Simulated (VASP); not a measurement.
Set up this calculation in VASP 6.6.1, as the native input.

| Item | Value |
| --- | --- |
| Task | single point |
| Functional | PBE |
| Dispersion | D3(BJ) |
| Potentials or basis | VASP PAW PBE potentials, release 64 (Ta_pv, O, S) |
| Cutoff | 520 eV |
| k mesh | 15 × 15 × 1 |
| Occupations | gaussian, width 0.1 eV |
| Spin | no spin polarisation |
| Dipole correction | yes |
| Further INCAR settings | ALGO = Fast; EDIFF = 1e-07; NBANDS = 18 |

The structure of TaSO lies in POSCAR:

```
TaSO
1.0
    3.1804411008      0.0000000000      0.0000000000
   -1.5902205504      2.7543427885      0.0000000000
    0.0000000000      0.0000000000     32.0000000000
Ta O S
1 1 1
Direct
    0.0000000000      0.0000000000      0.5060013586
    0.3333333333      0.6666666667      0.5384882757
    0.6666666667      0.3333333333      0.4555103658
```

The cell was built by a generator and needn't be a form met in nature.

These files were run (other wordings do the same):

INCAR

```
PREC = Accurate ; ENCUT = 520
EDIFF = 1E-7 ; ISMEAR = 0
SIGMA = 0.1 ; LREAL = False
LASPH = True ; NELM = 100
ALGO = Fast ; ISIF = 2
LWAVE = False ; LCHARG = False
LDIPOL = True ; IDIPOL = 3
DIPOL = 0.5 0.5 0.500 ; GGA = PE
IVDW = 12 ; NBANDS = 18
```

KPOINTS

```
Automatic mesh
0
Gamma
  15 15 1
```

Potentials or basis: VASP PAW PBE potentials, release 64 (Ta_pv, O, S).

Run with:

```console
$ cat potpaw_PBE.64/Ta_pv/POTCAR potpaw_PBE.64/O/POTCAR potpaw_PBE.64/S/POTCAR > POTCAR
$ mpirun -np 1 vasp_std > vasp.out
```

Results of the run:

```yaml
Largest_force: 0.044 eV/Å
Band_gap_on_the_k_mesh: none (metal or under the smearing width)
Dispersion_energy_per_atom: -0.212 eV
```

Caveat: an odd number of electrons without spin polarisation forces a metal; a magnetic or distorted state may lie lower.

Wall time 2.5 min on 1 thread of Intel(R) Xeon(R) 6975P-C (Granite Rapids) (shared host), peak memory 0.46 GiB.
